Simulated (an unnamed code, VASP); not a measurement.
# Cross-check of Y2SNO (Y2NOS MXene monolayer) between VASP and the unnamed code

Aim: how closely do two programs agree when they are given the same cell, functional and k mesh? The structure shown is the end of the unnamed-code relaxation below.

Method: plane waves, with VASP 6.6.1 beside it; PBE, in the unnamed code.

### 1. Starting point

The cell holds 5 atoms: 1 S, 2 Y, 1 N and 1 O. Its edges and angles: a = 3.535 Å, b = 3.535 Å, c = 35.694 Å, α = 90.0°, β = 90.0°, γ = 120.0°. Vacuum lies along c. The height across the vacuum is the one that the program set for its solve, not the one typed.

Coordinates:

```
S Y N O
1.0
     3.53522    0.00000    0.00000
    -1.76761    3.06159    0.00000
     0.00000    0.00000   35.69437
S Y N O
1 2 1 1
Direct
  0.33333 0.66667 0.25417
  0.66667 0.33333 0.30897
  0.33333 0.66667 0.38939
  0.00000 0.00000 0.34099
  0.66667 0.33333 0.40951
```

### 2. The unnamed code: relaxation, PBE

The unnamed code runs on its default PAW (the set named soft_2) files.

This run makes the geometry at which the two programs are then compared.

Contents of input.yaml:

```yaml
crystal:
  lattice:
    - [3.40626, 0.0, 0.0]
    - [-1.70313, 2.9499076919, 0.0]
    - [0.0, 0.0, 23.9471825095]
  atoms:
    - { symbol: S, position: [0.3333333333, 0.6666666667, 0.3758270935] }
    - { symbol: "Y", position: [0.6666666667, 0.3333333333, 0.4566929017], spin: 1.0 }
    - { symbol: "N", position: [0.0, 0.0, 0.5128172263] }
    - { symbol: "Y", position: [0.3333333333, 0.6666666667, 0.568941551], spin: 1.0 }
    - { symbol: O, position: [0.6666666667, 0.3333333333, 0.6241729065] }
  periodic: [true, true, false]
magnetization:
  spin_polarized: true
kpoints:
  mp_grid: { grid: [9, 9, 1] }
hamiltonian:
  xc: pbe
scf:
  occupations: { method: fermi_dirac, width: 0.05 }
relax:
  f_tol: 0.01
  max_steps: 90
  cell: {}
```

Launch:

```
$ dft run input.yaml --threads 4 --pin off --max-ram 8192MiB --backend cpu --events-out ev --progress --plain --runs-dir out
```

Numbers of over 12 decimals in the logs are rounded to 6 here.

Output:

```text
Warning: crystal.periodic: the lattice vector that does not repeat stood 0.000° off the slab's normal, 23.947 Å along it as the deck builds it. The run solves the slab on a vector along the normal, 35.694 Å long, with every atom where it was (on the deck's vector they left 18.00 Å outside them, and the widest stretch free of ions among them is 1.94 Å). A fractional position that the run reports is one of the run's ce [...]
crystal.periodic: the lattice vector that does not repeat stood 0.000° off the slab's normal, 23.947 Å along it as the deck builds it. The run solves the slab on a vector along the normal, 35.694 Å long, with every atom where it was (on the deck's vector they left 18.00 Å outside them, and the widest stretch free of ions among them is 1.94 Å). A fractional position that the run reports is one of the run's cell, which [...]
Engine: dft, x86_64-unknown-linux-gnu
Pseudopotentials: kind: paw
Pseudopotential: S, paw, valence charge 6, recommended cutoff 420 eV (normal), S.paw
Pseudopotential: Y, paw, valence charge 11, recommended cutoff 420 eV (normal), Y.paw
Pseudopotential: N, paw, valence charge 5, recommended cutoff 420 eV (normal), N.paw
Pseudopotential: O, paw, valence charge 6, recommended cutoff 420 eV (normal), O.paw
Functional definition: PBE
  parameter kappa = 0.804
  parameter beta = 0.066725
  exchange = pbe_x(kappa = kappa, mu = beta*pi^2/3)
  correlation = pbe_c(beta = beta)
Crystal: 5 atoms, lattice volume = 358.662 Å³
Basis set: ecut = 420 eV, 6995 PW (Γ), exchange–correlation on 48×48×480 points (8 copies of the dense FFT grid, shifted against one another)
Bands: 26, of which v1, the nominal top of the filled ones, is band 20 counted from 1 (19 counted from 0)
Symmetry: 6 space group operations
Space group: P3m1 (ITA 156), of the structure as read, at distance tolerance 7.1e-5 Å
Magnetic group: BNS 156.49 (UNI 1279), of the structure as read, at distance tolerance 7.1e-5 Å
k-points: 12 of 81 (time reversal used)
Non-local potential: S, projectors of the file, l = 0: 2, l = 1: 2, l = 2: 2
Non-local potential: Y, projectors of the file, l = 0: 3, l = 1: 2, l = 2: 2, l = 3: 1
Non-local potential: N, projectors of the file, l = 0: 2, l = 1: 2, l = 2: 1
Non-local potential: O, projectors of the file, l = 0: 2, l = 1: 2, l = 2: 1
PAW form: soft (Blöchl's): semilocal exchange-correlation on the pseudo side does not see the compensation charge
PAW one-centre angular grid: S, 110 points (default); XC on 64 Gauss nodes
PAW one-centre angular grid: Y, 590 points (default); XC on 64 Gauss nodes
[...]
spin=Collinear: Resta preconditioning applied to the charge; magnetization (m = ρ↑ − ρ↓) channel mixes plain (no charge-response kernel on spin).
SCF iter   2: F=—  HF=-9557.840279 eV  |F-HF|=—  |Δ(HF+E_count)|=   7.85e-5  Δρ=2.29e-5 (↑2.15e-5 ↓2.29e-5)  dr2=1.47e-5  dr2_m=4.26e-8  M=-0.000 μB ∫|m|=0.000 μB  β_m=0.34  ethr=3.07e-8  ⟨swp⟩=2.4  Hψ=1030  notcnv=0
SCF iter   3: F=—  HF=-9557.840278 eV  |F-HF|=—  |Δ(HF+E_count)|=   1.18e-6  Δρ=1.14e-5 (↑9.62e-6 ↓1.14e-5)  dr2=9.29e-6  dr2_m=5.37e-8  M=-0.000 μB ∫|m|=0.000 μB  β_m=0.25  ethr=3.07e-8  ⟨swp⟩=2.8  Hψ=958  notcnv=0
SCF iter   4: F=—  HF=-9557.840277 eV  |F-HF|=—  |Δ(HF+E_count)|=   5.27e-7  Δρ=5.87e-6 (↑3.70e-6 ↓5.87e-6)  dr2=2.07e-7  dr2_m=3.97e-8  M=-0.000 μB ∫|m|=0.000 μB  β_m=0.32  ethr=2.38e-8  ⟨swp⟩=1.8  Hψ=729  notcnv=0
SCF iter   5: F=—  HF=-9557.840277 eV  |F-HF|=—  |Δ(HF+E_count)|=   1.28e-7  Δρ=3.00e-6 (↑2.24e-6 ↓3.00e-6)  dr2=4.63e-8  dr2_m=1.28e-8  M=-0.000 μB ∫|m|=0.000 μB  β_m=0.33  ethr=5.31e-10  ⟨swp⟩=3.4  Hψ=1289  notcnv=0
SCF iter   6: F=—  HF=-9557.840278 eV  |F-HF|=—  |Δ(HF+E_count)|=   4.03e-8  Δρ=1.10e-6 (↑1.10e-6 ↓1.08e-6)  dr2=4.31e-9  dr2_m=2.53e-9  M=-0.000 μB ∫|m|=0.000 μB  β_m=0.47  ethr=1.19e-10  ⟨swp⟩=3.0  Hψ=1249  notcnv=0
iter 7 did not close the SCF: its close was put off for a magnetic moment that had not settled (scf_convergence_deferred on its scf_iter line)
SCF iter   7: F=-9557.840278 eV  HF=-9557.840278 eV  |F-HF|=2.36e-10  |Δ(HF+E_count)|=   7.76e-9  Δρ=2.86e-7 (↑2.86e-7 ↓2.65e-7)  dr2=6.97e-10  dr2_m=1.52e-10  M=-0.000 μB ∫|m|=0.000 μB  β_m=0.47  ethr=1.10e-11  ⟨swp⟩=3.8  Hψ=2818  notcnv=0
SCF iter   8: F=-9557.840278 eV  HF=-9557.840278 eV  |F-HF|=1.06e-10  |Δ(HF+E_count)|=  2.16e-10  Δρ=8.26e-8 (↑8.26e-8 ↓6.91e-8)  dr2=2.42e-11  dr2_m=8.48e-12  M=-0.000 μB ∫|m|=0.000 μB  ethr=1.79e-12  ⟨swp⟩=2.0  Hψ=2007  notcnv=0
the starting moments were not kept: the SCF closed with an absolute magnetisation of 4.6e-6 μB, where they sum to 2 μB in size (2 sites). That is at most 0.1 of that sum. Measured as dr2_m measures the in/out step, that magnetisation stands 2.8e-12 eV from none, at or under the dr2_threshold of 7.7e-9 eV: it is no larger than a step whose dr2_m would equal this threshold.
SCF 11 converged in 8 iterations: F = -9557.840278 eV  dr2 = 2.42e-11
relax step  11: F+E_penalty+E_count = -9557.84027752 eV  Δ(F+E_penalty+E_count) = +1.312e-5 eV  max|allowed force component| = 2.895e-3 eV/Å  Δτ_max = 0.0006 Å  P = -0.005 N/m  Ω = 386.334 Å³  energy of the carried Pulay correction = -3.526e-4 eV  fix = [c, alpha, beta]  reactions: c -0.000 N/m  (8 SCF iters, dr2 threshold 7.69e-9 eV, accepted)
iter 1 solved again at ethr=2.67e-8 eV; its pass at ethr=3.10e-3 eV (dr2=1.04e-5 eV) is discarded
SCF iter   1: F=—  HF=-9557.840305 eV  |F-HF|=—  |Δ(HF+E_count)|=         —  Δρ=7.37e-6 (↑7.36e-6 ↓7.37e-6)  dr2=4.15e-8  dr2_m=8.52e-12  M=-0.000 μB ∫|m|=0.000 μB  β_m=0.65  ethr=2.67e-8  ⟨swp⟩=7.8  Hψ=8152  notcnv=0
preconditioner: auto → Resta (q_TF=auto, 1.862 Å⁻¹)  ε∞=1.6  [insulator: Δε(μ)=0.138 eV  Ē_g=14.890 eV  σ=0.050 eV  W_gap=0.59  n_scr=20 (ndim 8)  ℏωp=11.2 eV  f_vac=0.747  D(μ)=2.04/eV (n_scr^D=10)  ε∞_Penn≈1.6  vacuum switching on, ρ_ref=1.6e-2 e/Å³]
spin=Collinear: Resta preconditioning applied to the charge; magnetization (m = ρ↑ − ρ↓) channel mixes plain (no charge-response kernel on spin).
SCF iter   2: F=—  HF=-9557.840551 eV  |F-HF|=—  |Δ(HF+E_count)|=   2.46e-4  Δρ=3.09e-6 (↑3.09e-6 ↓3.08e-6)  dr2=1.52e-7  dr2_m=2.13e-12  M=-0.000 μB ∫|m|=0.000 μB  β_m=0.30  ethr=1.07e-10  ⟨swp⟩=4.4  Hψ=1820  notcnv=0
SCF iter   3: F=—  HF=-9557.840528 eV  |F-HF|=—  |Δ(HF+E_count)|=   2.32e-5  Δρ=3.47e-6 (↑3.46e-6 ↓3.47e-6)  dr2=1.30e-7  dr2_m=2.79e-12  M=-0.000 μB ∫|m|=0.000 μB  β_m=0.23  ethr=1.07e-10  ⟨swp⟩=2.5  Hψ=972  notcnv=0
SCF iter   4: F=—  HF=-9557.840567 eV  |F-HF|=—  |Δ(HF+E_count)|=   3.95e-5  Δρ=1.95e-6 (↑1.95e-6 ↓1.95e-6)  dr2=5.77e-9  dr2_m=1.37e-12  M=-0.000 μB ∫|m|=0.000 μB  β_m=0.28  ethr=1.07e-10  ⟨swp⟩=2.9  Hψ=908  notcnv=0
SCF iter   5: F=—  HF=-9557.840597 eV  |F-HF|=—  |Δ(HF+E_count)|=   2.96e-5  Δρ=5.47e-7 (↑5.46e-7 ↓5.47e-7)  dr2=5.48e-10  dr2_m=3.48e-13  M=-0.000 μB ∫|m|=0.000 μB  β_m=0.29  ethr=1.48e-11  ⟨swp⟩=3.3  Hψ=1164  notcnv=0
SCF iter   6: F=—  HF=-9557.840605 eV  |F-HF|=—  |Δ(HF+E_count)|=   8.70e-6  Δρ=1.12e-7 (↑1.12e-7 ↓1.12e-7)  dr2=5.34e-11  dr2_m=1.80e-13  M=-0.000 μB ∫|m|=0.000 μB  β_m=0.52  ethr=1.41e-12  ⟨swp⟩=4.1  Hψ=1410  notcnv=0
iter 7 met the thresholds in force, and the SCF goes on: an eigenvalue changes by 3.12 meV, over its tolerance of 0.05 meV (output.eigenvalues, Limitations)
SCF iter   7: F=-9557.840606 eV  HF=-9557.840606 eV  |F-HF|=2.68e-8  |Δ(HF+E_count)|=   5.23e-7  Δρ=2.01e-8 (↑1.95e-8 ↓2.01e-8)  dr2=1.28e-11  dr2_m=6.23e-14  M=-0.000 μB ∫|m|=0.000 μB  β_m=0.48  ethr=1.00e-12  ⟨swp⟩=7.7  Hψ=4026  notcnv=0
SCF iter   8: F=-9557.840606 eV  HF=-9557.840606 eV  |F-HF|=6.26e-10  |Δ(HF+E_count)|=   2.60e-8  Δρ=1.03e-8 (↑9.49e-9 ↓1.03e-8)  dr2=2.21e-12  dr2_m=4.15e-14  M=-0.000 μB ∫|m|=0.000 μB  ethr=1.00e-12  ⟨swp⟩=6.6  Hψ=3112  notcnv=0
the starting moments were not kept: the SCF closed with an absolute magnetisation of 1.2e-6 μB, where they sum to 2 μB in size (2 sites). That is at most 0.1 of that sum. Measured as dr2_m measures the in/out step, that magnetisation stands 3.5e-13 eV from none, at or under the dr2_threshold of 2.0e-11 eV: it is no larger than a step whose dr2_m would equal this threshold.
SCF 12 converged in 8 iterations: F = -9557.840606 eV  dr2 = 2.21e-12
relax step  12: F+E_penalty+E_count = -9557.84060592 eV  Δ(F+E_penalty+E_count) = -3.284e-4 eV  max|allowed force component| = 2.880e-3 eV/Å  Δτ_max = 0.0000 Å  P = -0.003 N/m  Ω = 386.334 Å³  fix = [c, alpha, beta]  reactions: c -0.000 N/m  stress off target by 3.01e-3 N/m on what of the cell is left free  SCF on the basis re-selected at this cell (its energy is not comparable with the rows above)  (8 SCF iters)
basis re-selected at this cell: Δ(F+E_penalty+E_count) = -3.284e-4 eV, ΔP = +0.002 N/m vs the last step (what re-selecting the basis moved, of the pressure what is left beyond the Pulay correction that the steps carried, after the strain that the cell walked since its last selection, with what the two solves' SCF thresholds leave and, on support functions, any second-order correction that the steps lacked; it is no m [...]
SCF converged after 8 iterations
an eigenvalue changed by more than its tolerance at an iteration that met the thresholds in force, so the SCF went on 1 time: the last check found none over its tolerance
Magnetization: -0.0000 μB (19.5000 up, 19.5000 down)
Absolute magnetization: 0.0000 μB (∫|ρ↑−ρ↓|, with the PAW one-centre terms)
Spin contamination: 0.0000 ħ² per cell (⟨S²⟩ above its minimum at these occupations)
Per-site moments (μB) at R_I (Å): [(-9.139881407420468e-7, 1.166145), (-8.818788472179333e-9, 0.964962), (-5.6526869643504266e-8, 0.964962), (-3.6487757367125526e-9, 0.892542), (1.0382322219894005e-8, 0.892542)]
Free energy (F): -9557.840606 eV
Harris-Foulkes:  -9557.840606 eV  (|F-HF|=6.26e-10)
Internal energy: -9557.822615 eV  (E = F + TS)
E sigma→0 (E₀):  -9557.831610 eV
Entropy (-TS):   -0.017991 eV (-3.598 meV/atom)
Fermi energy:    -6.607868 eV
--- Per-component energies (eV) ---
  E_band       = -766.408939
  E_kinetic    = 1022.958785
  E_local      = -86563.202480  (includes V_loc(G=0)·N_el)
  E_nonlocal   = 221.332299
  E_hartree    = 42688.410737
  E_xc         = -579.837930
  E_vxc        = -658.851060  (∫ρ·V_xc dr)
  E_paw        = -6535.650596  (= ΣΔE_a)
  E_vpaw       = -165.470600  (= ΣTr[D̂ρ^β])
  E_aug_tail   = 0.002556  (compensation charges beyond the density's cutoff)
  E_ewald      = 40188.164016
  E_smearing   = -0.017991  (= −TS)
  E_closure    = 0.000000  (closes the sum)
  Σ components = -9557.840606   (vs F -9557.840606, Δ=0.00e0)
--- Forces (eV/Å), atoms counted from 1 ---
  atom   1  S      0.00000000     0.00000000     0.00048742
  atom   2  Y     -0.00000000    -0.00000000     0.00015168
  atom   3  N      0.00000000     0.00000000    -0.00086982
  atom   4  Y     -0.00000000    -0.00000000     0.00288000
  atom   5  O      0.00000000     0.00000000    -0.00264980
  max |Σ_I F_I| component: 5.15e-7 eV/Å
--- 2D stress c σ (N/m, compression-positive) ---
       -0.003010       0.000000      -0.000000
        0.000000      -0.003010      -0.000000
       -0.000000      -0.000000      -0.000000
  P = ½ c Tr σ = -0.0030 N/m
--- Relaxed structure (10 steps of the walk, 10 accepted, 2 SCFs on fresh bases) ---
  F+E_penalty+E_count = -9557.84060592 eV   max|allowed force component| = 2.880e-3 eV/Å   (the final SCF, on the basis selected at the relaxed cell)
  cell:  # Å, volume = 386.3335 Å³
    - [3.535217, 0, 0]
    - [-1.767608, 3.061587, 0]
    - [0, 0, 35.694365]
  atoms:
    - { symbol: S, position: [0.333333, 0.666667, 0.254171] }
    - { symbol: Y, position: [0.666667, 0.333333, 0.308970] }
    - { symbol: N, position: [0, 0, 0.340992] }
    - { symbol: Y, position: [0.333333, 0.666667, 0.389390] }
    - { symbol: O, position: [0.666667, 0.333333, 0.409512] }
```

Wall time 60 s (4 threads of AMD EPYC 9R14 (Zen 4), shared host); peak memory 0.88 GiB.

[end of part 1 of 2]

[Lines on the potential files, build, host, timing and source positions are cut from VASP's logs without a mark.]

[Logs are printed without paths, hosts, clocks, repeated set-up lines and the standing remarks that a program may print on its own settings, such as how far it seeks lower states.]

[Hosts, paths, dates, database ids (printed as entryN), source tags and the programs' standing remarks are cut or masked in the printed files.]

[VASP runs that did not converge can be left out without a line of their own.]
